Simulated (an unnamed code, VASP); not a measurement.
# Ge71P (amorphous Ge): VASP beside the unnamed code, part 2 of 2

Aim: how closely do two programs agree when they are given the same cell, functional and k mesh? Of the first pair: The structure shown is the start of the unnamed-code relaxation below; VASP solves that cell, so the two are compared at the walk's first step.

VASP 6.6.1 and the unnamed code.

So far. Step 3 (VASP: single point, PBE, start cell, pair 1): The run ends at a pressure of 0.20 GPa, with forces up to 0.55 eV/Å.

## 6. VASP: single point, PBE, relaxed atoms in a fixed cell, pair 2

Level of this step: PBE, zero-moment start; plane waves and PAW (Ge_d, P) (VASP).

The same cell, functional, mesh and smearing now go to VASP, with its own data sets.

INCAR reads:

```
SYSTEM = Ge71P
PREC = Accurate
ENCUT = 410
EDIFF = 1E-06
NELM = 200
ISMEAR = -1
SIGMA = 0.025
LREAL = Auto
ALGO = Normal
GGA = PE
NBANDS = 584
ISPIN = 2
MAGMOM = 0 -0 -0 -0 -0 -0 -0 -0 -0 -0 -0 -0 -0 0 -0 -0 -0 -0 -0 -0 -0 -0 0 0 -0 -0 -0 -0 -0 -0 -0 -0 0 -0 -0 0 -0 -0 -0 -0 -0 -0 -0 -0 -0 -0 -0 0 -0 -0 -0 -0 -0 -0 -0 -0 -0 -0 -0 0 -0 -0 -0 -0 -0 -0 -0 -0 -0 -0 -0 -0
LORBIT = 11
LWAVE = .FALSE.
LCHARG = .FALSE.
ISIF = 2
LASPH = .TRUE.
GGA_COMPAT = .FALSE.
NCORE = 2
```

POSCAR reads:

```
Ge71P
1.0
   11.9803000000      0.0000000000      0.0000000000
    0.0000000000     11.9803000000      0.0000000000
    0.0000000000      0.0000000000     11.9803000000
Ge P
71 1
Direct
    0.2629900000      0.9928300000      0.7644900000
    0.3751100000      0.5774000000      0.3918100000
    0.7763500000      0.8285600000      0.7866400000
    0.3767200000      0.3282700000      0.8571000000
    0.1323100000      0.0590200000      0.5076200000
    0.2142500000      0.6194800000      0.6458500000
    0.9536500000      0.9152300000      0.1770800000
    0.0644800000      0.4224700000      0.5442100000
    0.9402000000      0.5621000000      0.9410300000
    0.0022400000      0.9853100000      0.9532900000
    0.5611600000      0.2126000000      0.2881100000
    0.6254900000      0.9682100000      0.7295700000
    0.1117700000      0.8557500000      0.8288700000
    0.6746600000      0.0785700000      0.5565700000
    0.5502000000      0.8137500000      0.3887100000
    0.2422200000      0.9112400000      0.4239400000
    0.4981900000      0.1484600000      0.4756100000
    0.2327500000      0.6826900000      0.0379200000
    0.7437700000      0.3894200000      0.5981200000
    0.4184800000      0.4029900000      0.0485500000
    0.0691100000      0.0988700000      0.1378500000
    0.2408900000      0.3110000000      0.3073300000
    0.6492200000      0.9572600000      0.0490100000
    0.6724300000      0.6105400000      0.0097000000
    0.2685300000      0.9006900000      0.2225800000
    0.8797900000      0.2873900000      0.7779600000
    0.3781000000      0.7159500000      0.7390600000
    0.6995300000      0.6340600000      0.8011700000
    0.6663100000      0.3940000000      0.2529700000
    0.5595400000      0.6266700000      0.4816300000
    0.6887000000      0.0621000000      0.2212200000
    0.5455400000      0.3747300000      0.7116600000
    0.5328700000      0.5872800000      0.6863200000
    0.1553700000      0.4697300000      0.2058900000
    0.8717800000      0.3609000000      0.2392600000
    0.8248300000      0.8681100000      0.9888800000
    0.8936500000      0.8580700000      0.3781200000
    0.9420400000      0.3019600000      0.4258600000
    0.7252900000      0.5150600000      0.4194400000
    0.8560800000      0.1789000000      0.5823100000
    0.3478900000      0.5608200000      0.1699000000
    0.6219200000      0.4132800000      0.0492800000
    0.4346200000      0.7676700000      0.2189400000
    0.3872200000      0.2784500000      0.5971700000
    0.0835800000      0.3240400000      0.7288200000
    0.2223000000      0.7063800000      0.4518300000
    0.9651900000      0.2120000000      0.9764100000
    0.7116000000      0.9449800000      0.3919100000
    0.2160900000      0.1722700000      0.6685000000
    0.1072900000      0.7785200000      0.1697300000
    0.6579600000      0.2775800000      0.8782200000
    0.9605700000      0.8242800000      0.6857200000
    0.9814000000      0.6171200000      0.6119200000
    0.9485300000      0.9759900000      0.5449800000
    0.2258300000      0.4651000000      0.7948000000
    0.4287300000      0.9506100000      0.4783500000
    0.8523500000      0.1743100000      0.1524600000
    0.1223800000      0.6354800000      0.8721400000
    0.8949500000      0.6475600000      0.4110800000
    0.0896200000      0.1768100000      0.3438700000
    0.2704300000      0.4152500000      0.4837000000
    0.0002200000      0.4042200000      0.0700500000
    0.5690600000      0.0806600000      0.8984600000
    0.2816000000      0.0744700000      0.1095700000
    0.8509000000      0.6810200000      0.0906400000
    0.5454600000      0.7729500000      0.0457200000
    0.4327400000      0.9038600000      0.6736000000
    0.3870800000      0.2418800000      0.1788100000
    0.3758000000      0.7940300000      0.9363900000
    0.0779400000      0.6311000000      0.3158500000
    0.3699200000      0.0102000000      0.9345000000
    0.8536100000      0.5122500000      0.7499700000
```

KPOINTS reads:

```
Automatic mesh
0
Gamma
1 1 1
0 0 0
```

PAW data sets: Ge_d and P (PBE family, release 64).

Started as:

```sh
$ mpirun -np 8 vasp_gam
```

Log:

```text
[... set-up lines as in an earlier step ...]
 entering main loop
       N       E                     dE             d eps       ncg     rms          rms(c)
DAV:   1     0.188345570312E+05    0.18835E+05   -0.35849E+05  2392   0.476E+03
DAV:   2     0.434342993538E+04   -0.14491E+05   -0.13980E+05  2336   0.107E+03
DAV:   3     0.538797035710E+03   -0.38046E+04   -0.36446E+04  2344   0.298E+02
DAV:   4    -0.234136699102E+03   -0.77293E+03   -0.71322E+03  2648   0.127E+02
[...]
DAV:  16    -0.310859352925E+03   -0.61794E-04   -0.51315E-04  3720   0.666E-02    0.658E-03
DAV:  17    -0.310859358764E+03   -0.58391E-05   -0.36741E-05  2552   0.299E-02    0.379E-03
DAV:  18    -0.310859359331E+03   -0.56654E-06   -0.44353E-06  2112   0.242E-02
   1 F= -.31085936E+03 E0= -.31084184E+03  d E =-.350291E-01  mag=    -0.0001
```

From OUTCAR (step 6):

```text
  FREE ENERGIE OF THE ION-ELECTRON SYSTEM (eV)
  ---------------------------------------------------
  free  energy   TOTEN  =      -310.8593593307 eV

  energy  without entropy=     -310.8243302074  energy(sigma->0) =     -310.84184477

 magnetization (x)
# of ion       s       p       d       tot
------------------------------------------
    1       -0.000   0.000  -0.000   0.000
    2        0.000  -0.000  -0.000  -0.000
    3       -0.000  -0.000  -0.000  -0.000
    4        0.000  -0.000  -0.000  -0.000
    5        0.000  -0.000  -0.000  -0.000
    6       -0.000  -0.000  -0.000  -0.000
    7       -0.000  -0.000  -0.000  -0.000
    8       -0.000  -0.000  -0.000  -0.000
    9       -0.000  -0.000  -0.000  -0.000
   10       -0.000  -0.000  -0.000  -0.000
   11        0.000  -0.000   0.000   0.000
   12        0.000  -0.000  -0.000  -0.000
   13       -0.000  -0.000  -0.000  -0.000
[...]
--------------------------------------------------
tot         -0.000  -0.000  -0.000  -0.000
```

The run ends at a pressure of 0.18 GPa, with forces up to 0.045 eV/Å.

## 7. Differences

The largest component of a force difference here is 7 meV/Å.

## 8. Outcome

```
r.m.s. force difference (single point, PBE, start cell, pair 1)                    : 2.4 meV/Å
r.m.s. force difference (single point, PBE, relaxed atoms in a fixed cell, pair 2) : 2.4 meV/Å
```

The r.m.s. force difference is 2.4 meV/Å (single point, PBE, start cell, pair 1), within the 12 meV/Å picked in this series as the mark of a large difference. Such differences can come from data sets, numerical settings and the points named under the comparisons, not from the functional's error against experiment.

[Lines on the potential files, build, host, timing and source positions are cut from VASP's logs without a mark.]

[Logs are printed without paths, hosts, clocks, repeated set-up lines and the standing remarks that a program may print on its own settings, such as how far it seeks lower states.]

[Hosts, paths, dates, database ids (printed as entryN), source tags and the programs' standing remarks are cut or masked in the printed files.]

[VASP runs that did not converge can be left out without a line of their own.]
